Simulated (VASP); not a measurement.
Level of theory: LDA (Ceperley-Alder, Perdew-Zunger), VASP's LDA PAW potentials (set 64) (plane waves; VASP).

The input files of a VASP run:

POSCAR:
```
VN
1.0
  0.0000000000   2.0700000000   2.0700000000
  2.0700000000   0.0000000000   2.0700000000
  2.0700000000   2.0700000000   0.0000000000
V N
1 1
Direct
  0.0000000000   0.0000000000   0.0000000000
  0.5000000000   0.5000000000   0.5000000000
```

File KPOINTS:
```
K-points
0
gamma
14 14 14
0 0 0
```

### INCAR
```
SYSTEM = VN
PREC = Accurate
ENCUT = 520
EDIFF = 1E-6
NELM = 100
ALGO = Normal
LREAL = .FALSE.
LASPH = .TRUE.
ISMEAR = 1
SIGMA = 0.1
LMAXMIX = 4
LWAVE = .FALSE.
LCHARG = .FALSE.
IBRION = 2
ISIF = 3
NSW = 60
EDIFFG = -0.01
```

POTCAR, in this order: V_sv N (LDA.64 set). Program: vasp_std.

Output of the run:

OSZICAR:
```
       N       E                     dE             d eps       ncg     rms          rms(c)
DAV:   1     0.144183861114E+03    0.14418E+03   -0.99867E+03  2704   0.156E+03
DAV:   2    -0.191595488473E+02   -0.16334E+03   -0.15841E+03  2899   0.422E+02
DAV:   3    -0.266455713228E+02   -0.74860E+01   -0.73814E+01  2977   0.919E+01
DAV:   4    -0.267460608893E+02   -0.10049E+00   -0.10039E+00  3044   0.102E+01
DAV:   5    -0.267470919745E+02   -0.10311E-02   -0.10310E-02  3069   0.101E+00    0.295E+01
DAV:   6    -0.227949716443E+02    0.39521E+01   -0.33478E+01  3389   0.737E+01    0.103E+01
DAV:   7    -0.216232329020E+02    0.11717E+01   -0.93060E+00  3283   0.384E+01    0.959E+00
DAV:   8    -0.214721225266E+02    0.15111E+00   -0.98679E-01  2992   0.146E+01    0.156E+00
DAV:   9    -0.214393874318E+02    0.32735E-01   -0.85765E-02  3229   0.436E+00    0.357E-01
DAV:  10    -0.214383483725E+02    0.10391E-02   -0.59872E-03  2824   0.976E-01    0.324E-01
DAV:  11    -0.214379696928E+02    0.37868E-03   -0.15726E-03  2764   0.556E-01    0.997E-02
DAV:  12    -0.214379868622E+02   -0.17169E-04   -0.27020E-04  2729   0.238E-01    0.811E-02
DAV:  13    -0.214379630698E+02    0.23792E-04   -0.72210E-05  2724   0.126E-01    0.667E-03
DAV:  14    -0.214379630259E+02    0.43955E-07   -0.14724E-06  1977   0.140E-02
   1 F= -.21437963E+02 E0= -.21437887E+02  d E =-.214380E+02
       N       E                     dE             d eps       ncg     rms          rms(c)
DAV:   1    -0.275649601727E+02   -0.61270E+01   -0.14638E+02  2734   0.187E+02    0.363E+01
DAV:   2    -0.220672875901E+02    0.54977E+01   -0.19952E+01  2719   0.779E+01    0.629E+00
DAV:   3    -0.214625872124E+02    0.60470E+00   -0.22929E+00  3254   0.162E+01    0.458E+00
DAV:   4    -0.212909105393E+02    0.17168E+00   -0.75011E-01  2804   0.140E+01    0.299E+00
DAV:   5    -0.212768446947E+02    0.14066E-01   -0.71903E-02  2709   0.457E+00    0.655E-01
DAV:   6    -0.212736794629E+02    0.31652E-02   -0.12774E-02  2779   0.199E+00    0.728E-02
DAV:   7    -0.212736367769E+02    0.42686E-04   -0.31892E-04  2714   0.255E-01    0.445E-02
DAV:   8    -0.212736554485E+02   -0.18672E-04   -0.15264E-04  3024   0.119E-01    0.379E-02
DAV:   9    -0.212736295104E+02    0.25938E-04   -0.67524E-05  3293   0.972E-02    0.133E-02
DAV:  10    -0.212736297551E+02   -0.24465E-06   -0.37785E-06  2661   0.184E-02
   2 F= -.21273630E+02 E0= -.21273682E+02  d E =0.164333E+00
       N       E                     dE             d eps       ncg     rms          rms(c)
DAV:   1    -0.243981259637E+02   -0.31245E+01   -0.64048E+01  2704   0.138E+02    0.224E+01
DAV:   2    -0.232043755392E+02    0.11938E+01   -0.25839E+01  2759   0.726E+01    0.854E+00
DAV:   3    -0.215814672653E+02    0.16229E+01   -0.33472E+00  3071   0.241E+01    0.307E+00
DAV:   4    -0.215462837543E+02    0.35184E-01   -0.65206E-01  2714   0.617E+00    0.136E+00
DAV:   5    -0.215244161124E+02    0.21868E-01   -0.11249E-01  3405   0.460E+00    0.105E+00
DAV:   6    -0.215400906047E+02   -0.15674E-01   -0.12035E-01  2819   0.536E+00    0.178E+00
DAV:   7    -0.215204771314E+02    0.19613E-01   -0.62121E-02  2899   0.393E+00    0.449E-02
DAV:   8    -0.215206088931E+02   -0.13176E-03   -0.14620E-03  2714   0.418E-01    0.381E-02
DAV:   9    -0.215206016192E+02    0.72739E-05   -0.12969E-05  2919   0.363E-02    0.262E-02
DAV:  10    -0.215205988911E+02    0.27281E-05   -0.19136E-06  2247   0.136E-02    0.194E-02
DAV:  11    -0.215205965131E+02    0.23780E-05   -0.84518E-06  2804   0.220E-02    0.982E-03
DAV:  12    -0.215205964919E+02    0.21212E-07   -0.46016E-07  1352   0.911E-03
   3 F= -.21520596E+02 E0= -.21520588E+02  d E =-.826335E-01
       N       E                     dE             d eps       ncg     rms          rms(c)
DAV:   1    -0.215213325854E+02   -0.73607E-03   -0.15004E-02  2709   0.200E+00    0.334E-01
DAV:   2    -0.215208728008E+02    0.45978E-03   -0.31028E-03  2714   0.909E-01    0.102E-01
DAV:   3    -0.215207010380E+02    0.17176E-03   -0.56630E-04  3255   0.299E-01    0.480E-02
DAV:   4    -0.215206811062E+02    0.19932E-04   -0.87570E-05  2859   0.132E-01    0.195E-02
DAV:   5    -0.215206800444E+02    0.10618E-05   -0.55052E-06  2699   0.293E-02    0.552E-03
DAV:   6    -0.215206795559E+02    0.48844E-06   -0.15436E-06  1820   0.119E-02
   4 F= -.21520680E+02 E0= -.21520673E+02  d E =-.827165E-01
```

OUTCAR:
```
------------------------ aborting loop because EDIFF is reached ----------------------------------------
  FORCE on cell =-STRESS in cart. coord.  units (eV):
  Direction    XX          YY          ZZ          XY          YZ          ZX
  --------------------------------------------------------------------------------------
  Total       -0.0184926     -0.0184926     -0.0184926      0.0000000      0.0000000      0.0000000
  in kB       -1.7866524     -1.7866524     -1.7866524      0.0000000      0.0000000      0.0000000
  external PRESSURE =      -1.7866524 kB  Pullay stress =       0.0000000 kB
  volume of cell :       16.58
      direct lattice vectors                 reciprocal lattice vectors
     0.000000000  2.024009096  2.024009096    -0.247034463  0.247034463  0.247034463
     2.024009096  0.000000000  2.024009096     0.247034463 -0.247034463  0.247034463
     2.024009096  2.024009096 -0.000000000     0.247034463  0.247034463 -0.247034463
  FREE ENERGIE OF THE ION-ELECTRON SYSTEM (eV)
  ---------------------------------------------------
  free  energy   TOTEN  =       -21.5206795559 eV

  energy  without entropy=      -21.5206587849  energy(sigma->0) =      -21.52067263

 reached required accuracy - stopping structural energy minimisation
```
(Selected blocks of OUTCAR.)

CONTCAR:
```
VN
   1.00000000000000
     0.0000000000000000    2.0240090957039647    2.0240090957039647
     2.0240090957039647    0.0000000000000000    2.0240090957039647
     2.0240090957039647    2.0240090957039647   -0.0000000000000000
  V               N
     1     1
Direct
     0.0000000000000000    0.0000000000000000    0.0000000000000000
     0.5000000000000000    0.5000000000000000    0.5000000000000000
```

Energy and stress use the plane-wave basis of the starting cell.

The compound is VN in the rock salt structure, which distorts at low temperature. This run relaxes it. Symmetry was kept, so distortions that lower it aren't found. The run is not spin-polarised, so no magnetic state was tried. VASP warned that the highest band is occupied, so more bands are needed.
